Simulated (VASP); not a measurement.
A convergence study with VASP on K (bcc): one setting is varied, all else stays as given below, so the limit is that of these other settings.

```xyz
1
Lattice="-2.6400 2.6400 2.6400 2.6400 -2.6400 2.6400 2.6400 2.6400 -2.6400" Properties=species:S:1:pos:R:3 pbc="T T T"
K      0.0000     0.0000     0.0000
```

The numbers are results of PBE GGA, VASP's PBE PAW potentials (set 64) (plane waves; VASP), not measurements. The tightest run used: 550 eV cut-off, 15×15×15 Monkhorst-Pack mesh, first-order Methfessel-Paxton smearing of 0.10 eV, potentials K_sv.

The settings run are 1×1×1 mesh; 2×2×2 mesh; 3×3×3 mesh; 4×4×4 mesh; 5×5×5 mesh; 6×6×6 mesh; 7×7×7 mesh; 8×8×8 mesh; 9×9×9 mesh; 10×10×10 mesh; 11×11×11 mesh; 12×12×12 mesh; 13×13×13 mesh; 14×14×14 mesh; 15×15×15 mesh. From which on does the stress (every component) stay within 0.5 GPa of the tightest run?

From 2×2×2 mesh on: it is off by 0.21 there and by no more than 0.5 in any finer run, while 1×1×1 mesh is off by 0.81.
```csv
setting,E (eV/atom),pressure (GPa),irreducible k-points,difference judged (GPa)
1×1×1 mesh,-2.2418,-0.81,1,0.81
2×2×2 mesh,-0.9386,0.21,2,0.21
3×3×3 mesh,-1.1372,-0.11,4,0.11
4×4×4 mesh,-1.0329,0.02,6,0.03
5×5×5 mesh,-1.0444,0.00,10,0.00
6×6×6 mesh,-1.0569,-0.01,14,0.01
7×7×7 mesh,-1.0484,-0.01,20,0.00
8×8×8 mesh,-1.0512,-0.01,26,0.01
9×9×9 mesh,-1.0503,-0.01,35,0.00
10×10×10 mesh,-1.0487,-0.01,44,0.00
11×11×11 mesh,-1.0493,-0.01,56,0.00
12×12×12 mesh,-1.0488,-0.01,68,0.00
13×13×13 mesh,-1.0468,0.00,84,0.00
14×14×14 mesh,-1.0473,0.00,100,0.00
15×15×15 mesh,-1.0464,0.00,120,0.00
```

Left out are rungs that failed or repeat a setting and relaxations that didn't move; long series are thinned to 24 rows.

The compound is K in the bcc structure. The cell was not relaxed at this level.
